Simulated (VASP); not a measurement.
TeWSe, 3 atoms in the cell. The cell holds a slab with vacuum, 3 atoms: a = 3.411 Å, b = 3.411 Å, c = 25.320 Å, α = 90.00°, β = 90.00°, γ = 120.00°. The cell was built by a generator and needn't be a form met in nature.

```yaml
Program: VASP 6.6.1
Task: single point
Functional: PBEsol
Dispersion: D4
Potentials_or_basis: VASP PAW PBE potentials, release 64 (Se, W_sv, Te)
Cutoff: 520 eV
k_mesh: 12 × 12 × 1
Occupations: gaussian, width 0.04 eV
Spin: no spin polarisation
Dipole_correction: yes
Further_INCAR_settings: ALGO = Fast; EDIFF = 1e-06; NBANDS = 20
```

Potentials or basis: VASP PAW PBE potentials, release 64 (Se, W_sv, Te).

Run with:

```sh
$ cat potpaw_PBE.64/Se/POTCAR potpaw_PBE.64/W_sv/POTCAR potpaw_PBE.64/Te/POTCAR > POTCAR
$ mpirun -np 1 vasp_std > vasp.out
```

Hardware: 1 thread of Intel(R) Xeon(R) Platinum 8259CL CPU @ 2.50GHz (Skylake/Cascade Lake), on a shared host.

Question: How long does it take, and how much memory?

Answer: It took 2.8 min on 1 thread of Intel(R) Xeon(R) Platinum 8259CL CPU @ 2.50GHz (Skylake/Cascade Lake) (shared host), peak memory 0.45 GiB. Counts: scf iterations 20, k points 19.
